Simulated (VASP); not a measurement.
Given:

```yaml
crystal:
  lattice:
    - [0.00000, 1.78160, 1.78160]
    - [1.78160, 0.00000, 1.78160]
    - [1.78160, 1.78160, 0.00000]
  atoms:
    - { symbol: Cu, position: [0.00000, 0.00000, 0.00000] }
```

All values below come from PBEsol GGA, VASP's PBE PAW potentials (set 64) (plane waves; VASP). Numerical set-up: 480 eV cut-off, 22×22×22 Γ-centred mesh, first-order Methfessel-Paxton smearing of 0.10 eV, potentials Cu.

Each row applies one change to this cell, which was relaxed at other settings and keeps the small stress of the first row; at a fixed cut-off the stress holds a Pulay part, so it need not integrate to ΔE exactly. Stress is in GPa, positive when the cell is compressed.

```json
[
 {"change": "none", "ΔE (meV/atom)": "0.0", "σxx": "0.42", "σyy": "0.42", "σzz": "0.42", "largest shear component, with its sign (GPa)": "0.00", "largest force (eV/Å)": "0.000"},
 {"change": "uniaxial strain of +0.5 % along z", "ΔE (meV/atom)": "-0.1", "σxx": "-0.30", "σyy": "-0.30", "σzz": "-0.62", "largest shear component, with its sign (GPa)": "0.00", "largest force (eV/Å)": "0.000"},
 {"change": "uniaxial strain of -0.5 % along z", "ΔE (meV/atom)": "0.5", "σxx": "1.18", "σyy": "1.18", "σzz": "1.48", "largest shear component, with its sign (GPa)": "0.00", "largest force (eV/Å)": "0.000"},
 {"change": "uniaxial strain of +1.0 % along z", "ΔE (meV/atom)": "0.1", "σxx": "-0.99", "σyy": "-0.99", "σzz": "-1.63", "largest shear component, with its sign (GPa)": "0.00", "largest force (eV/Å)": "0.000"},
 {"change": "uniaxial strain of -1.0 % along z", "ΔE (meV/atom)": "1.4", "σxx": "1.98", "σyy": "1.98", "σzz": "2.56", "largest shear component, with its sign (GPa)": "0.00", "largest force (eV/Å)": "0.000"},
 {"change": "uniaxial strain of +1.5 % along z", "ΔE (meV/atom)": "0.7", "σxx": "-1.67", "σyy": "-1.67", "σzz": "-2.60", "largest shear component, with its sign (GPa)": "0.00", "largest force (eV/Å)": "0.000"},
 {"change": "uniaxial strain of -1.5 % along z", "ΔE (meV/atom)": "(withheld)", "σxx": "(withheld)", "σyy": "(withheld)", "σzz": "(withheld)", "largest shear component, with its sign (GPa)": "(withheld)", "largest force (eV/Å)": "(withheld)"},
 {"change": "uniaxial strain of +2.0 % along z", "ΔE (meV/atom)": "1.6", "σxx": "-2.33", "σyy": "-2.33", "σzz": "-3.55", "largest shear component, with its sign (GPa)": "0.00", "largest force (eV/Å)": "0.000"},
 {"change": "uniaxial strain of -2.0 % along z", "ΔE (meV/atom)": "4.3", "σxx": "3.61", "σyy": "3.61", "σzz": "4.90", "largest shear component, with its sign (GPa)": "0.00", "largest force (eV/Å)": "0.000"},
 {"change": "uniaxial strain of +2.5 % along z", "ΔE (meV/atom)": "2.9", "σxx": "-2.95", "σyy": "-2.95", "σzz": "-4.48", "largest shear component, with its sign (GPa)": "0.00", "largest force (eV/Å)": "0.000"},
 {"change": "uniaxial strain of -2.5 % along z", "ΔE (meV/atom)": "6.4", "σxx": "4.44", "σyy": "4.44", "σzz": "6.15", "largest shear component, with its sign (GPa)": "0.00", "largest force (eV/Å)": "0.000"},
 {"change": "uniaxial strain of +3.0 % along z", "ΔE (meV/atom)": "4.4", "σxx": "-3.54", "σyy": "-3.54", "σzz": "-5.43", "largest shear component, with its sign (GPa)": "0.00", "largest force (eV/Å)": "0.000"},
 {"change": "uniaxial strain of -3.0 % along z", "ΔE (meV/atom)": "(withheld)", "σxx": "(withheld)", "σyy": "(withheld)", "σzz": "(withheld)", "largest shear component, with its sign (GPa)": "(withheld)", "largest force (eV/Å)": "(withheld)"}
]
```

Question: Complete the blanks.

Answer: 
- uniaxial strain of -1.5 % along z, ΔE (meV/atom): 2.6
- uniaxial strain of -1.5 % along z, σxx: 2.80
- uniaxial strain of -1.5 % along z, σyy: 2.80
- uniaxial strain of -1.5 % along z, σzz: 3.70
- uniaxial strain of -1.5 % along z, largest shear component, with its sign (GPa): 0.00
- uniaxial strain of -1.5 % along z, largest force (eV/Å): 0.000
- uniaxial strain of -3.0 % along z, ΔE (meV/atom): 9.0
- uniaxial strain of -3.0 % along z, σxx: 5.31
- uniaxial strain of -3.0 % along z, σyy: 5.31
- uniaxial strain of -3.0 % along z, σzz: 7.41
- uniaxial strain of -3.0 % along z, largest shear component, with its sign (GPa): 0.00
- uniaxial strain of -3.0 % along z, largest force (eV/Å): 0.000

Failed runs are left out, and for metals the shear rows, which the mesh's noise covers.

The compound is Cu in the fcc structure.
